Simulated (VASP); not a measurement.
These are PBEsol GGA, VASP's PBE PAW potentials (set 64) (plane waves; VASP) values and carry that method's errors.

VASP input:

**INCAR**
```
SYSTEM = GaSe
PREC = Accurate
ENCUT = 400
EDIFF = 1E-7
NELM = 100
ALGO = Normal
LREAL = .FALSE.
LASPH = .TRUE.
ISMEAR = -5
GGA = PS
LMAXMIX = 4
LWAVE = .FALSE.
LCHARG = .TRUE.
LORBIT = 11
NEDOS = 601
ISIF = 2
```

KPOINTS:
```
kpoints
0
G
  8 8 2
```

### POSCAR
```
GaSe
32.3160820
  0.1158348055   0.0000000005   0.0000000000
 -0.0579173864   0.1003158825   0.0000000000
  0.0000000000   0.0000000000   0.4999999946
Ga Se
4 4
Cartesian
 -0.0000000470   0.0668772886   0.0874142606
  0.0579174661   0.0334385944   0.3374142579
  0.0579174661   0.0334385944   0.4125857339
 -0.0000000470   0.0668772886   0.1625857366
 -0.0000000470   0.0668772886   0.3010553626
  0.0579174661   0.0334385944   0.0510553653
  0.0579174661   0.0334385944   0.1989446320
 -0.0000000470   0.0668772886   0.4489446293
```

POTCAR, in this order: Ga_d Se (PBE.64 set). Program: vasp_std.

The resulting files:

OUTCAR:
```
 ion  position               nearest neighbor table
   1  0.333  0.667  0.175-   4 2.43   6 2.46   6 2.46   6 2.46
   2  0.667  0.333  0.675-   3 2.43   5 2.46   5 2.46   5 2.46
   3  0.667  0.333  0.825-   2 2.43   8 2.46   8 2.46   8 2.46
   4  0.333  0.667  0.325-   1 2.43   7 2.46   7 2.46   7 2.46
   5  0.333  0.667  0.602-   2 2.46   2 2.46   2 2.46
   6  0.667  0.333  0.102-   1 2.46   1 2.46   1 2.46
   7  0.667  0.333  0.398-   4 2.46   4 2.46   4 2.46
   8  0.333  0.667  0.898-   3 2.46   3 2.46   3 2.46
  LATTYP: Found a hexagonal cell.
 ALAT       =     3.7433270724
 C/A-ratio  =     4.3164918565
 Subroutine PRICEL returns:
 Original cell was already a primitive cell.
 Subroutine GETGRP returns: Found 24 space group operations
The static configuration has the point symmetry D_3d.
 The point group associated with its full space group is D_6h.
The dynamic configuration has the point symmetry D_3d.
 Subroutine INISYM returns: Found 24 space group operations
 Subroutine IBZKPT returns following result:
 Found     20 irreducible k-points:

 Following reciprocal coordinates:
            Coordinates               Weight
  0.000000  0.000000  0.000000      1.000000
  0.125000 -0.000000  0.000000      6.000000
  0.250000 -0.000000  0.000000      6.000000
  0.375000  0.000000  0.000000      6.000000
  0.500000 -0.000000  0.000000      3.000000
  0.125000  0.125000  0.000000      6.000000
  0.250000  0.125000  0.000000     12.000000
  0.375000  0.125000  0.000000     12.000000
  0.250000  0.250000  0.000000      6.000000
  0.375000  0.250000  0.000000      6.000000
  0.000000  0.000000  0.500000      1.000000
  0.125000 -0.000000  0.500000      6.000000
  0.250000 -0.000000  0.500000      6.000000
  0.375000  0.000000  0.500000      6.000000
  0.500000 -0.000000  0.500000      3.000000
  0.125000  0.125000  0.500000      6.000000
  0.250000  0.125000  0.500000     12.000000
  0.375000  0.125000  0.500000     12.000000
  0.250000  0.250000  0.500000      6.000000
  0.375000  0.250000  0.500000      6.000000
   k-points           NKPTS =     20   k-points in BZ     NKDIM =     20   number of bands    NBANDS=     45
   number of dos      NEDOS =    601   number of ions     NIONS =      8
   total plane-waves  NPLWV =  62208
   dimension x,y,z NGX =    24 NGY =   24 NGZ =  108
   dimension x,y,z NGXF=    48 NGYF=   48 NGZF=  216
   ions per type =               4   4
   PREC   = accura    normal or accurate (medium, high low for compatibility)
   ISTART =      0    job   : 0-new  1-cont  2-samecut
   ICHARG =      2    charge: 1-file 2-atom 10-const
   ISPIN  =      1    spin polarized calculation?
   LNONCOLLINEAR =      F non collinear calculations
   LSORBIT =      F    spin-orbit coupling
   INIWAV =      1    electr: 0-lowe 1-rand  2-diag
   ENCUT  =  400.0 eV  29.40 Ry    5.42 a.u.   6.10  6.10 26.35*2*pi/ulx,y,z
   NELM   =    100;   NELMIN=  2; NELMDL= -5     # of ELM steps
   EDIFF  = 0.1E-06   stopping-criterion for ELM
   LREAL  =      F    real-space projection
   NLSPLINE    = F    spline interpolate recip. space projectors
   LMAXMIX     =    4 max onsite mixed and CHGCAR
   VOSKOWN=      0    Vosko Wilk Nusair interpolation
   EDIFFG = 0.1E-05   stopping-criterion for IOM
   NSW    =      0    number of steps for IOM
   NBLOCK =      1;   KBLOCK =      1    inner block; outer block
   IBRION =     -1    ionic relax: 0-MD 1-quasi-New 2-CG
   NFREE  =      0    steps in history (QN), initial steepest desc. (CG)
   ISIF   =      2    stress and relaxation
   ISYM   =      2    0-nonsym 1-usesym 2-fastsym
   TEIN   =    0.0    initial temperature
   TEBEG  =    0.0;   TEEND  =   0.0 temperature during run
   SMASS  =  -3.00    Nose mass-parameter (am)
   PSTRESS=    0.0 pullay stress
...
```

### OSZICAR
```
       N       E                     dE             d eps       ncg     rms          rms(c)
DAV:   1     0.663805225887E+03    0.66381E+03   -0.30254E+04  1914   0.201E+03
DAV:   2     0.807516181481E+02   -0.58305E+03   -0.56786E+03  1951   0.550E+02
DAV:   3    -0.263065037668E+02   -0.10706E+03   -0.10258E+03  2182   0.168E+02
DAV:   4    -0.336084212067E+02   -0.73019E+01   -0.72472E+01  2183   0.459E+01
DAV:   5    -0.338436117837E+02   -0.23519E+00   -0.23467E+00  2281   0.793E+00    0.767E+00
DAV:   6    -0.333507455279E+02    0.49287E+00   -0.83492E-01  2566   0.147E+01    0.457E+00
DAV:   7    -0.332386774891E+02    0.11207E+00   -0.64803E-01  2162   0.457E+00    0.614E-01
DAV:   8    -0.332408229085E+02   -0.21454E-02   -0.10585E-01  1995   0.329E+00    0.425E-01
DAV:   9    -0.332413982173E+02   -0.57531E-03   -0.10600E-02  2348   0.799E-01    0.124E-01
DAV:  10    -0.332412939743E+02    0.10424E-03   -0.18888E-03  2317   0.243E-01    0.643E-02
DAV:  11    -0.332414223570E+02   -0.12838E-03   -0.50402E-04  2133   0.931E-02    0.223E-02
DAV:  12    -0.332414281723E+02   -0.58153E-05   -0.53286E-05  2141   0.529E-02    0.226E-02
DAV:  13    -0.332414354177E+02   -0.72454E-05   -0.17174E-05  2047   0.274E-02    0.380E-03
DAV:  14    -0.332414349847E+02    0.43303E-06   -0.35631E-06  2269   0.210E-02    0.251E-03
DAV:  15    -0.332414351077E+02   -0.12305E-06   -0.60771E-07  1672   0.483E-03    0.949E-04
DAV:  16    -0.332414351297E+02   -0.21962E-07   -0.11441E-07  1378   0.187E-03
   1 F= -.33241435E+02 E0= -.33241435E+02  d E =0.000000E+00
```

File OUTCAR:
```
------------------------ aborting loop because EDIFF is reached ----------------------------------------
  FORCE on cell =-STRESS in cart. coord.  units (eV):
  Direction    XX          YY          ZZ          XY          YZ          ZX
  --------------------------------------------------------------------------------------
  Total        0.0243465      0.0243465      0.0469649      0.0000000      0.0000000     -0.0000000
  in kB        0.1989352      0.1989352      0.3837505      0.0000000      0.0000000     -0.0000000
  external PRESSURE =       0.2605403 kB  Pullay stress =       0.0000000 kB
  volume of cell :      196.08
      direct lattice vectors                 reciprocal lattice vectors
     3.743327072  0.000000017  0.000000000     0.267142031  0.154234483  0.000000000
    -1.871663007  3.241816284  0.000000000    -0.000000001  0.308469052  0.000000000
     0.000000000  0.000000000 16.158040824     0.000000000  0.000000000  0.061888691
  FREE ENERGIE OF THE ION-ELECTRON SYSTEM (eV)
  ---------------------------------------------------
  free  energy   TOTEN  =       -33.2414351297 eV

  energy  without entropy=      -33.2414351297  energy(sigma->0) =      -33.24143513

 total charge

# of ion       s       p       d       tot
------------------------------------------
    1        0.897   0.755   9.995  11.647
    2        0.897   0.755   9.995  11.647
    3        0.897   0.755   9.995  11.647
    4        0.897   0.755   9.995  11.647
    5        1.471   2.348   0.032   3.850
    6        1.471   2.348   0.032   3.850
    7        1.471   2.348   0.032   3.850
    8        1.471   2.348   0.032   3.850
--------------------------------------------------
tot          9.472  12.409  40.108  61.989
```
(Selected blocks of OUTCAR.)

Without a dispersion term in the relaxation, distances and binding between the weakly bound layers, chains or molecules are unreliable, and so is what depends on them.

The structure was generated: GaSe was put into the beta-GaS type (P6_3/mmc), a phase also known from measurement. It was relaxed first, which changed the volume by +9 %.
